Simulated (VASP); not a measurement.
# Li5Lu3 (I4/mmm) in VASP: single point with PBEsol

Aim: the single point of Li5Lu3 with PBEsol.

Program: VASP 6.6.1. These are calculated values, not measurements. Logs are shortened: lines on timing, memory, paths and dates and some standing lists are left out, and cuts for length are marked.

**1. The cell of the first run**

Symmetry: I4/mmm, No. 139, tetragonal system. Conventional cell: a = 6.378 Å, b = 6.378 Å, c = 9.020 Å, α = 90.00°, β = 90.00°, γ = 90.00°. Lu (site symmetry 4/mmm) has 4 Lu at 3.19 Å and 8 Li at 3.19 Å within 4.2 Å. Within 4.2 Å of Lu (site symmetry mmm) lie 2 Lu at 3.19 Å and 10 Li at 3.19 Å. Li (site symmetry 2/m) has 6 Lu at 3.19 Å and 6 Li at 3.19 Å within 4.2 Å. Within 4.2 Å of Li (site symmetry 4/mmm) lie 4 Lu at 3.19 Å and 8 Li at 3.19 Å.

**2. Single point, PBEsol**

Input file INCAR:

```
SYSTEM = Li5Lu3
PREC = Accurate
ENCUT = 750
EDIFF = 1E-6
ISMEAR = -1
SIGMA = 0.05
LREAL = .FALSE.
LASPH = .TRUE.
NELM = 120
ALGO = Normal
ISIF = 2
LWAVE = .FALSE.
LCHARG = .FALSE.
GGA = PS
NBANDS = 55
GGA_COMPAT = .FALSE.
```

Input file KPOINTS:

```
Automatic mesh
0
G
  4 4 4
  0 0 0
```

Input file POSCAR:

```
Li5Lu3
1.0
    0.0000000000      4.5098272288      4.5098272288
    4.5098272288      0.0000000000      4.5098272288
    4.5098272288      4.5098272288      0.0000000000
Lu Li
3 5
Direct
    0.0000000000      0.0000000000      0.0000000000
    0.0000000000      0.0000000000      0.5000000000
    0.5000000000      0.5000000000      0.0000000000
    0.0000000000      0.5000000000      0.0000000000
    0.0000000000      0.5000000000      0.5000000000
    0.5000000000      0.0000000000      0.0000000000
    0.5000000000      0.0000000000      0.5000000000
    0.5000000000      0.5000000000      0.5000000000
```

Potentials or basis: VASP PAW PBE potentials, release 64 (Lu, Li_sv).

Run with:

```console
$ cat potpaw_PBE.64/Lu/POTCAR potpaw_PBE.64/Li_sv/POTCAR > POTCAR
$ mpirun -np 1 vasp_std > vasp.out
```

OUTCAR:

```text
SYSTEM = Li5Lu3
   PREC = Accurate
   ENCUT = 750
   EDIFF = 1E-6
   ISMEAR = -1
   LREAL = .FALSE.
   LASPH = .TRUE.
   NELM = 120
   ISIF = 2
   GGA = PS

 ion  position               nearest neighbor table
   1  0.000  0.000  0.000-   2 3.19   4 3.19   6 3.19   2 3.19   5 3.19   7 3.19   3 3.19   4 3.19
                             5 3.19   3 3.19   6 3.19   7 3.19
   2  0.000  0.000  0.500-   1 3.19   5 3.19   7 3.19   1 3.19   4 3.19   6 3.19   4 3.19   5 3.19
                             8 3.19   6 3.19   7 3.19   8 3.19
   3  0.500  0.500  0.000-   4 3.19   6 3.19   8 3.19   5 3.19   7 3.19   8 3.19   1 3.19   6 3.19
                             7 3.19   1 3.19   4 3.19   5 3.19
   4  0.000  0.500  0.000-   1 3.19   3 3.19   2 3.19   1 3.19   2 3.19   3 3.19
   5  0.000  0.500  0.500-   2 3.19   1 3.19   3 3.19   1 3.19   2 3.19   3 3.19
   6  0.500  0.000  0.000-   1 3.19   3 3.19   2 3.19   3 3.19   1 3.19   2 3.19
   7  0.500  0.000  0.500-   2 3.19   1 3.19   3 3.19   3 3.19   1 3.19   2 3.19
   8  0.500  0.500  0.500-   3 3.19   3 3.19   2 3.19   2 3.19

  LATTYP: Found a face centered cubic cell.
 ALAT       =     9.0196544576

  Lattice vectors:

 A1 = (   0.0000000000,   4.5098272288,   4.5098272288)
 A2 = (   4.5098272288,   0.0000000000,   4.5098272288)
 A3 = (   4.5098272288,   4.5098272288,   0.0000000000)

Analysis of symmetry for initial positions (statically):
=====================================================================
 Subroutine PRICEL returns:
 Original cell was already a primitive cell.

 Routine SETGRP: Setting up the symmetry group for a
 face centered cubic supercell.

 Subroutine GETGRP returns: Found 16 space group operations
 (whereof 16 operations were pure point group operations)
 out of a pool of 48 trial point group operations.

The static configuration has the point symmetry D_4h.

Analysis of symmetry for dynamics (positions and initial velocities):
=====================================================================
 Subroutine PRICEL returns:
 Original cell was already a primitive cell.

 Routine SETGRP: Setting up the symmetry group for a
 face centered cubic supercell.

 Subroutine GETGRP returns: Found 16 space group operations
 (whereof 16 operations were pure point group operations)
 out of a pool of 48 trial point group operations.

The dynamic configuration has the point symmetry D_4h.

 Subroutine INISYM returns: Found 16 space group operations
 (whereof 16 operations are pure point group operations),
 and found     1 'primitive' translations

----------------------------------------------------------------------------------------

                                     Primitive cell

  volume of cell :     183.4466

  direct lattice vectors                    reciprocal lattice vectors
     0.000000000  4.509827229  4.509827229    -0.110868992  0.110868992  0.110868992
     4.509827229  0.000000000  4.509827229     0.110868992 -0.110868992  0.110868992
     4.509827229  4.509827229  0.000000000     0.110868992  0.110868992 -0.110868992

  length of vectors
     6.377858831  6.377858831  6.377858831     0.192030728  0.192030728  0.192030728

  position of ions in fractional coordinates (direct lattice)
     0.000000000  0.000000000  0.000000000
     0.000000000  0.000000000  0.500000000
     0.500000000  0.500000000  0.000000000
     0.000000000  0.500000000  0.000000000
     0.000000000  0.500000000  0.500000000
     0.500000000  0.000000000  0.000000000
     0.500000000  0.000000000  0.500000000
     0.500000000  0.500000000  0.500000000

  ion indices of the primitive-cell ions
   primitive index   ion index
                 1           1
                 2           2
                 3           3
                 4           4
                 5           5
                 6           6
                 7           7
                 8           8

----------------------------------------------------------------------------------------

 KPOINTS: Automatic mesh

Automatic generation of k-mesh.
 Grid dimensions read from file:
 generate k-points for:    4    4    4

 Generating k-lattice:

  Cartesian coordinates                     Fractional coordinates (reciprocal lattice)
    -0.027717248  0.027717248  0.027717248     0.250000000  0.000000000  0.000000000
     0.027717248 -0.027717248  0.027717248     0.000000000  0.250000000  0.000000000
     0.027717248  0.027717248 -0.027717248     0.000000000  0.000000000  0.250000000

  Length of vectors
     0.048007682  0.048007682  0.048007682

  Shift w.r.t. Gamma in fractional coordinates (k-lattice)
     0.000000000  0.000000000  0.000000000

 Subroutine IBZKPT returns following result:
 ===========================================

 Found     13 irreducible k-points:

 Following reciprocal coordinates:
            Coordinates               Weight
  0.000000  0.000000  0.000000      1.000000
  0.250000  0.000000  0.000000      8.000000
  0.500000  0.000000  0.000000      4.000000
  0.250000  0.250000  0.000000      2.000000
  0.000000  0.250000  0.250000      4.000000
  0.500000  0.250000  0.000000      8.000000
  0.000000  0.500000  0.250000     16.000000
 -0.250000  0.250000  0.000000      4.000000
  0.000000 -0.250000  0.250000      8.000000
  0.500000  0.500000  0.000000      1.000000
  0.000000  0.500000  0.500000      2.000000
 -0.250000  0.500000  0.250000      4.000000
  0.250000 -0.250000  0.500000      2.000000
   k-points           NKPTS =     13   k-points in BZ     NKDIM =     13   number of bands    NBANDS=     55
   number of dos      NEDOS =    301   number of ions     NIONS =      8
   total plane-waves  NPLWV = 216000
   dimension x,y,z NGX =    60 NGY =   60 NGZ =   60
   dimension x,y,z NGXF=   120 NGYF=  120 NGZF=  120
   ions per type =               3   5
   NGX,Y,Z   is equivalent  to a cutoff of  15.64, 15.64, 15.64 a.u.
   NGXF,Y,Z  is equivalent  to a cutoff of  31.28, 31.28, 31.28 a.u.
 SYSTEM =  Li5Lu3
   PREC   = accura    normal or accurate (medium, high low for compatibility)
   ISTART =      0    job   : 0-new  1-cont  2-samecut
   ICHARG =      2    charge: 1-file 2-atom 10-const
   ISPIN  =      1    spin polarized calculation?
   LNONCOLLINEAR =      F non collinear calculations
   LSORBIT =      F    spin-orbit coupling
   LASPH  =      T    aspherical Exc in radial PAW
   ENCUT  =  750.0 eV  55.12 Ry    7.42 a.u.  14.24 14.24 14.24*2*pi/ulx,y,z
   NELM   =    120;   NELMIN=  2; NELMDL= -5     # of ELM steps
   EDIFF  = 0.1E-05   stopping-criterion for ELM
   LREAL  =      F    real-space projection
[... 7 lines left out ...]
   TEBEG  =    0.0;   TEEND  =   0.0 temperature during run
   PSTRESS=    0.0 pullay stress
   NELECT =      90.0000    total number of electrons
   NUPDOWN=      -1.0000    fix difference up-down
   EMIN   =  10.00;   EMAX   =-10.00  energy-range for DOS
   EFERMI =   0.00;   METHOD = LEGACY
   ISMEAR =    -1;   SIGMA  =   0.05  broadening in eV -4-tet -1-fermi 0-gaus
   EFERMI_NEDOS =   21; number of points for ismear=-14 and -15
   IALGO  =     38    algorithm
   IMIX   =      4    mixing-type and parameters
     AMIX     =   0.40;   BMIX     =  1.00
     AMIX_MAG =   1.60;   BMIX_MAG =  1.00
  volume/ion in A,a.u.               =      22.93       154.74
  Fermi-wavevector in a.u.,A,eV,Ry     =   1.291177  2.439971 22.682788  1.667138
  Thomas-Fermi vector in A             =   2.422963
   LORBIT       =      0    0 simple, 1 ext, 2 COOP (PROOUT), +10 PAW based schemes
   GGA     = PS    functional components
   LHFCALC =     F    Hartree Fock is set to
   AEXX    =    0.0000 exact exchange contribution
   IVDW    =     0    specifies the selected vdW correction
   LEPSILON=     F    determine dielectric tensor
   LRPA    =     F    only Hartree local field effects (RPA)
 non-spin polarized calculation
  energy-cutoff  :      750.00
  volume of cell :      183.45
 maximum number of plane-waves:      8609
 NGX is ok and might be reduce to    60
   NGX = 29   NGY = 29   NGZ = 29

 number of electron      89.9999999 magnetization

 Free energy of the ion-electron system (eV)
  ---------------------------------------------------
  ext. energy  EPLUGINS =         0.00000000
  ---------------------------------------------------
  free energy    TOTEN  =       -22.69131635 eV

  energy without entropy =      -22.63026371  energy(sigma->0) =      -22.66079003

 E-fermi :   1.4166     XC(G=0):  -8.9087

 val. band max:        1.3985357852   @ k =  -0.2500   0.5000   0.2500
 cond. band min:       1.4299249538   @ k =  -0.2500   0.2500   0.0000
 fundamental gap:      0.0313891687
 Fermi energy:         1.4165724655

 k-point     1 :       0.0000    0.0000    0.0000
  band No.  band energies     occupation
      1     -55.4390      2.00000
      2     -55.4378      2.00000
      3     -54.9254      2.00000
      4     -44.3935      2.00000
      5     -43.7450      2.00000
      6     -43.7407      2.00000
[... 47 lines left out ...]
     54       3.3021      0.00000
     55       3.5828      0.00000

 k-point     2 :       0.2500    0.0000    0.0000
  band No.  band energies     occupation
      1     -55.4388      2.00000
      2     -55.4379      2.00000
      3     -54.9256      2.00000
      4     -44.3935      2.00000
      5     -43.7444      2.00000
      6     -43.7413      2.00000
[... 47 lines left out ...]
     54       3.9651      0.00000
     55       4.0315      0.00000

 k-point     3 :       0.5000    0.0000    0.0000
  band No.  band energies     occupation
      1     -55.4384      2.00000
      2     -55.4381      2.00000
      3     -54.9258      2.00000
      4     -44.3935      2.00000
      5     -43.7429      2.00000
      6     -43.7429      2.00000
[... 514 lines left out ...]
 k-point    12 :      -0.2500    0.5000    0.2500
  band No.  band energies     occupation
      1     -55.4384      2.00000
      2     -55.4380      2.00000
      3     -54.9257      2.00000
      4     -44.3935      2.00000
      5     -43.7438      2.00000
      6     -43.7408      2.00000
[... 47 lines left out ...]
     54       4.5256      0.00000
     55       4.5615      0.00000

 k-point    13 :       0.2500   -0.2500    0.5000
  band No.  band energies     occupation
      1     -55.4380      2.00000
      2     -55.4380      2.00000
      3     -54.9261      2.00000
      4     -44.3935      2.00000
      5     -43.7407      2.00000
      6     -43.7407      2.00000
[... 47 lines left out ...]
     54       3.6228      0.00000
     55       3.7209      0.00000

------------------------ aborting loop because EDIFF is reached ----------------------------------------

  FORCE on cell =-STRESS in cart. coord.  units (eV):
  Direction    XX          YY          ZZ          XY          YZ          ZX
  --------------------------------------------------------------------------------------
  -------------------------------------------------------------------------------------
  Total       -0.2051485     -0.2051485      0.1958025      0.0000000      0.0000000     -0.0000000
  in kB       -1.7917162     -1.7917162      1.7100902      0.0000000      0.0000000     -0.0000000
  external PRESSURE =      -0.6244474 kB  Pullay stress =       0.0000000 kB

 VOLUME and BASIS-vectors are now :
 -----------------------------------------------------------------------------
  energy-cutoff  :      750.00
  volume of cell :      183.45
      direct lattice vectors                 reciprocal lattice vectors
     0.000000000  4.509827229  4.509827229    -0.110868992  0.110868992  0.110868992
     4.509827229  0.000000000  4.509827229     0.110868992 -0.110868992  0.110868992
     4.509827229  4.509827229  0.000000000     0.110868992  0.110868992 -0.110868992

 POSITION                                       TOTAL-FORCE (eV/Angst)
 -----------------------------------------------------------------------------------
      0.00000      0.00000      0.00000        -0.000000      0.000000     -0.000000
      2.25491      2.25491      0.00000        -0.000000      0.000000     -0.000000
      2.25491      2.25491      4.50983        -0.000000     -0.000000      0.000000
      2.25491      0.00000      2.25491        -0.000000     -0.000000     -0.000000
      4.50983      2.25491      2.25491        -0.000000     -0.000000     -0.000000
      0.00000      2.25491      2.25491         0.000000     -0.000000     -0.000000
      2.25491      4.50983      2.25491        -0.000000     -0.000000     -0.000000
      4.50983      4.50983      4.50983         0.000000     -0.000000      0.000000
 -----------------------------------------------------------------------------------
    total drift:                               -0.000000     -0.000000      0.000000

  FREE ENERGIE OF THE ION-ELECTRON SYSTEM (eV)
  ---------------------------------------------------
  free  energy   TOTEN  =       -22.6913163452 eV

  energy  without entropy=      -22.6302637143  energy(sigma->0) =      -22.66079003
```

It took 3.7 min on 1 thread of Intel Xeon Platinum 8488C (Sapphire Rapids), shared host; peak memory 0.6 GiB.

What came out:

- Free energy: -22.6913 eV
- Pressure: -0.1 GPa
- Band gap on the k mesh: zero (bands 45 and 46 overlap by 0.56 eV)

Caveat: the PAW data sets were made with another functional, which shifts forces and pressure a little; spin-orbit coupling is left out, which moves the levels of the heavy elements.

The gap in the log of VASP goes by the Fermi energy; the results here count the filled bands.